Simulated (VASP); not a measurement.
# SrHfN2 (R-3m) in VASP: single point with r2SCAN

Aim: the single point of SrHfN2 with r2SCAN.

All numbers are computed with VASP 6.6.1; they aren't measurements. Logs are shortened: lines on timing, memory, paths and dates and some standing lists are left out, and cuts for length are marked.

### 1 The cell of the first run

Symmetry: R-3m, No. 166, trigonal system. The conventional cell has a = 3.312 Å, b = 3.312 Å, c = 17.772 Å, α = 90.00°, β = 90.00°, γ = 120.00°. Sr (site symmetry -3m) has 6 N at 2.62 Å and 6 Sr at 3.31 Å and 6 Hf at 3.53 Å within 3.6 Å. Hf (site symmetry -3m) has 6 N at 2.25 Å within 3.0 Å. Within 3.1 Å of N (site symmetry 3m) lie 3 Hf at 2.25 Å and 3 Sr at 2.62 Å and 3 N at 3.03 Å.

### 2 Single point, r2SCAN (epitaxial xy strain -0.9%)

POSCAR

```
SrHfN2
1.0
    1.6562323414      0.9562261883      5.9240080320
   -1.6562323414      0.9562261883      5.9240080320
    0.0000000000     -1.9124523762      5.9240080321
Sr Hf N
1 1 2
Direct
    1.0000000000      0.0000000000      0.0000000000
    0.5000000000      0.5000000000      0.5000000000
    0.2329648002      0.2329648002      0.2329648002
    0.7670351998      0.7670351998      0.7670351998
```

INCAR.step1

```
PREC     = Accurate       # precision mode
ENCUT    = 520            # plane-wave cutoff, eV
ISMEAR   = 0              # smearing method
SIGMA    = 0.01           # smearing width, eV
LREAL    = F              # projectors in reciprocal space
LASPH    = T              # aspherical terms in the spheres
NELM     = 100            # most SCF steps
NBANDS   = 23             # bands
GGA      = PE             # functional
ALGO     = Normal         # electronic algorithm
EDIFF    = 1E-4           # SCF threshold, eV
LWAVE    = T              # write WAVECAR
LCHARG   = F              # write CHGCAR
```

INCAR.step2

```
PREC     = Accurate       # precision mode
ENCUT    = 520            # plane-wave cutoff, eV
EDIFF    = 1E-6           # SCF threshold, eV
ISMEAR   = 0              # smearing method
SIGMA    = 0.01           # smearing width, eV
LREAL    = F              # projectors in reciprocal space
LASPH    = T              # aspherical terms in the spheres
NELM     = 100            # most SCF steps
ALGO     = Normal         # electronic algorithm
ISIF     = 2              # what is computed and relaxed
LWAVE    = F              # write WAVECAR
LCHARG   = F              # write CHGCAR
METAGGA  = R2SCAN         # meta-GGA
LMIXTAU  = T            
NBANDS   = 23             # bands
ISTART   = 1
```

KPOINTS

```
regular mesh
0
Gamma
  8 8 8
```

Potentials or basis: VASP PAW PBE potentials, release 64 (Sr_sv, Hf_pv, N).

Started as:

```
> cat potpaw_PBE.64/Sr_sv/POTCAR potpaw_PBE.64/Hf_pv/POTCAR potpaw_PBE.64/N/POTCAR > POTCAR
> cp INCAR.step1 INCAR
> mpirun -np 1 vasp_std > vasp.out
> cp INCAR.step2 INCAR
> mpirun -np 1 vasp_std > vasp.out
```

OUTCAR:

```text
PREC = Accurate
   ENCUT = 520
   EDIFF = 1E-6
   ISMEAR = 0
   LREAL = F
   LASPH = T
   NELM = 100
   ISIF = 2
   METAGGA = R2SCAN
   ISTART = 1

 ion  position               nearest neighbor table
   1  0.000  0.000  0.000-   4 2.62   4 2.62   3 2.62   3 2.62   4 2.62   3 2.62   2 3.53   2 3.53
                             2 3.53   2 3.53   2 3.53   2 3.53
   2  0.500  0.500  0.500-   3 2.25   3 2.25   4 2.25   4 2.25   3 2.25   4 2.25   1 3.53   1 3.53
                             1 3.53   1 3.53   1 3.53   1 3.53
   3  0.233  0.233  0.233-   2 2.25   2 2.25   2 2.25   1 2.62   1 2.62   1 2.62
   4  0.767  0.767  0.767-   2 2.25   2 2.25   2 2.25   1 2.62   1 2.62   1 2.62

  LATTYP: Found a trigonal (rhomboedric) cell.
 ALAT       =     6.2250578515
 COS(alpha) =     0.8584252727

  Lattice vectors:

 A1 = (   1.6562323414,   0.9562261883,   5.9240080320)
 A2 = (  -1.6562323414,   0.9562261883,   5.9240080320)
 A3 = (   0.0000000000,  -1.9124523762,   5.9240080321)

Analysis of symmetry for initial positions (statically):
=====================================================================
 Subroutine PRICEL returns:
 Original cell was already a primitive cell.

 Routine SETGRP: Setting up the symmetry group for a
 trigonal (rhombohedral) supercell.

 Subroutine GETGRP returns: Found 12 space group operations
 (whereof 12 operations were pure point group operations)
 out of a pool of 12 trial point group operations.

The static configuration has the point symmetry D_3d.

Analysis of symmetry for dynamics (positions and initial velocities):
=====================================================================
 Subroutine PRICEL returns:
 Original cell was already a primitive cell.

 Routine SETGRP: Setting up the symmetry group for a
 trigonal (rhombohedral) supercell.

 Subroutine GETGRP returns: Found 12 space group operations
 (whereof 12 operations were pure point group operations)
 out of a pool of 12 trial point group operations.

The dynamic configuration has the point symmetry D_3d.

 Subroutine INISYM returns: Found 12 space group operations
 (whereof 12 operations are pure point group operations),
 and found     1 'primitive' translations

----------------------------------------------------------------------------------------

                                     Primitive cell

  volume of cell :      56.2923

[... 91 lines left out ...]
   NELM   =    100;   NELMIN=  2; NELMDL=  0     # of ELM steps
   EDIFF  = 0.1E-05   stopping-criterion for ELM
   LREAL  =      F    real-space projection
   EDIFFG = 0.1E-04   stopping-criterion for IOM
   NSW    =      0    number of steps for IOM
   IBRION =     -1    ionic relax: 0-MD 1-quasi-New 2-CG
   NFREE  =      0    steps in history (QN), initial steepest desc. (CG)
   ISIF   =      2    stress and relaxation
   ISYM   =      2    0-nonsym 1-usesym 2-fastsym
   POTIM  = 0.5000    time-step for ionic-motion
   TEBEG  =    0.0;   TEEND  =   0.0 temperature during run
   PSTRESS=    0.0 pullay stress
   NELECT =      30.0000    total number of electrons
   NUPDOWN=      -1.0000    fix difference up-down
   EMIN   =  10.00;   EMAX   =-10.00  energy-range for DOS
   EFERMI =   0.00;   METHOD = LEGACY
   ISMEAR =     0;   SIGMA  =   0.01  broadening in eV -4-tet -1-fermi 0-gaus
   EFERMI_NEDOS =   21; number of points for ismear=-14 and -15
   IALGO  =     38    algorithm
   IMIX   =      4    mixing-type and parameters
     AMIX     =   0.40;   BMIX     =  1.00
     AMIX_MAG =   1.60;   BMIX_MAG =  1.00
  volume/ion in A,a.u.               =      14.07        94.97
  Fermi-wavevector in a.u.,A,eV,Ry     =   1.327289  2.508213 23.969348  1.761697
  Thomas-Fermi vector in A             =   2.456613
   LORBIT       =      0    0 simple, 1 ext, 2 COOP (PROOUT), +10 PAW based schemes
   METAGGA = R2SCAN    functional components
   LHFCALC =     F    Hartree Fock is set to
   AEXX    =    0.0000 exact exchange contribution
   IVDW    =     0    specifies the selected vdW correction
   LEPSILON=     F    determine dielectric tensor
   LRPA    =     F    only Hartree local field effects (RPA)
 non-spin polarized calculation
 Gauss-broadening in eV      SIGMA  =   0.01
  energy-cutoff  :      520.00
  volume of cell :       56.29
 maximum number of plane-waves:      1534
 NGX is ok and might be reduce to    48
   NGX = 23   NGY = 23   NGZ = 23

 number of electron      30.0000000 magnetization

 Free energy of the ion-electron system (eV)
  ---------------------------------------------------
  ext. energy  EPLUGINS =         0.00000000
  ---------------------------------------------------
  free energy    TOTEN  =       -85.13209342 eV

  energy without entropy =      -85.13209342  energy(sigma->0) =      -85.13209342

 E-fermi :   4.6425     XC(G=0): -12.0019

 val. band max:        4.5177684823   @ k =   0.0000   0.0000   0.0000
 cond. band min:       5.1051927147   @ k =   0.5000   0.5000   0.0000
 fundamental gap:      0.5874242324
 Fermi energy:         4.6424751220

 k-point     1 :       0.0000    0.0000    0.0000
  band No.  band energies     occupation
      1     -30.7668      2.00000
      2     -26.4985      2.00000
      3     -26.1166      2.00000
      4     -26.1166      2.00000
      5     -12.6775      2.00000
      6     -11.6032      2.00000
[... 613 lines left out ...]
     22      11.6478      0.00000
     23      12.2431      0.00000

 [... further k-points ...]

------------------------ aborting loop because EDIFF is reached ----------------------------------------

  FORCE on cell =-STRESS in cart. coord.  units (eV):
  Direction    XX          YY          ZZ          XY          YZ          ZX
  --------------------------------------------------------------------------------------
  -------------------------------------------------------------------------------------
  Total        0.9314839      0.9314839     -0.1889836      0.0000000     -0.0000000      0.0000000
  in kB       26.5116737     26.5116737     -5.3788054      0.0000000     -0.0000000      0.0000000
  external PRESSURE =      15.8815140 kB  Pullay stress =       0.0000000 kB

 VOLUME and BASIS-vectors are now :
 -----------------------------------------------------------------------------
  energy-cutoff  :      520.00
  volume of cell :       56.29
      direct lattice vectors                 reciprocal lattice vectors
     1.656232341  0.956226188  5.924008032     0.301890011  0.174296279  0.056268211
    -1.656232341  0.956226188  5.924008032    -0.301890011  0.174296279  0.056268211
     0.000000000 -1.912452376  5.924008032     0.000000000 -0.348592558  0.056268211

 POSITION                                       TOTAL-FORCE (eV/Angst)
 -----------------------------------------------------------------------------------
      0.00000      0.00000      0.00000        -0.000000      0.000000      0.000000
      0.00000      0.00000      8.88601         0.000000      0.000000      0.000000
      0.00000      0.00000      4.14026        -0.000000     -0.000000     -0.150230
      0.00000      0.00000     13.63177        -0.000000      0.000000      0.150230
 -----------------------------------------------------------------------------------
    total drift:                                0.000000      0.000000     -0.000000

  FREE ENERGIE OF THE ION-ELECTRON SYSTEM (eV)
  ---------------------------------------------------
  free  energy   TOTEN  =       -85.1320934170 eV

  energy  without entropy=      -85.1320934170  energy(sigma->0) =      -85.13209342
```

OUTCAR.step1:

```text
PREC = Accurate
   ENCUT = 520
   ISMEAR = 0
   LREAL = F
[... 856 lines left out ...]
      0.00000      0.00000      0.00000         0.000000      0.000000     -0.000000
      0.00000      0.00000      8.88601        -0.000000     -0.000000     -0.000000
      0.00000      0.00000      4.14026         0.000000     -0.000000     -0.013091
      0.00000      0.00000     13.63177         0.000000      0.000000      0.013091
 -----------------------------------------------------------------------------------
    total drift:                                0.000000      0.000000     -0.000000

  FREE ENERGIE OF THE ION-ELECTRON SYSTEM (eV)
  ---------------------------------------------------
  free  energy   TOTEN  =       -33.7366998735 eV

  energy  without entropy=      -33.7366998735  energy(sigma->0) =      -33.73669987
```

OSZICAR.step1:

```text
N       E                     dE             d eps       ncg     rms          rms(c)
DAV:   1     0.133507995112E+03    0.13351E+03   -0.16477E+04  2990   0.129E+03
DAV:   2    -0.326649364184E+02   -0.16617E+03   -0.15647E+03  3917   0.294E+02
DAV:   3    -0.403021386428E+02   -0.76372E+01   -0.75877E+01  4596   0.529E+01
DAV:   4    -0.404409723235E+02   -0.13883E+00   -0.13874E+00  3961   0.600E+00
DAV:   5    -0.404424311994E+02   -0.14589E-02   -0.14586E-02  4134   0.568E-01    0.544E+01
DAV:   6    -0.339638400021E+02    0.64786E+01   -0.35486E+01  3537   0.298E+01    0.488E+01
DAV:   7    -0.337814147780E+02    0.18243E+00   -0.27242E+00  3782   0.919E+00    0.338E+01
DAV:   8    -0.337631235745E+02    0.18291E-01   -0.33360E-01  3746   0.403E+00    0.801E+00
DAV:   9    -0.337365454842E+02    0.26578E-01   -0.11216E-01  3705   0.176E+00    0.202E+00
DAV:  10    -0.337369199512E+02   -0.37447E-03   -0.99706E-03  4096   0.559E-01    0.676E-01
DAV:  11    -0.337366862481E+02    0.23370E-03   -0.13690E-03  3655   0.206E-01    0.151E-01
DAV:  12    -0.337366998735E+02   -0.13625E-04   -0.82420E-05  2315   0.629E-02
   1 F= -.33736700E+02 E0= -.33736700E+02  d E =-.435549E-46
```

Run time: 20 min. Hardware: 1 thread of AMD EPYC 7R13 (Zen 3), shared host; peak memory 0.39 GiB.

Results:

| Property | Result |
| --- | --- |
| Free energy | -85.1321 eV |
| Pressure | 1.6 GPa |
| Largest force | 0.150 eV/Å |
| Band gap on the k mesh | 0.59 eV (least direct gap 1.22 eV) |

Forces in eV/Å, atoms in the order of the input:
```
Sr   0.000  0.000  0.000
Hf   0.000  0.000  0.000
N    0.000  0.000 -0.150
N    0.000  0.000  0.150
```

Stress tensor (GPa, compression positive):
```
 2.65  0.00  0.00
 0.00  2.65  0.00
 0.00  0.00 -0.54
```

Caveat: the cell differs from its parent crystal (epitaxial xy strain -0.9%); semilocal functionals underestimate gaps, and a narrow one can read as zero; the PAW data sets were made with another functional, which shifts forces and pressure a little; spin-orbit coupling is left out, which moves the levels of the heavy elements. A k mesh can miss the band edges.
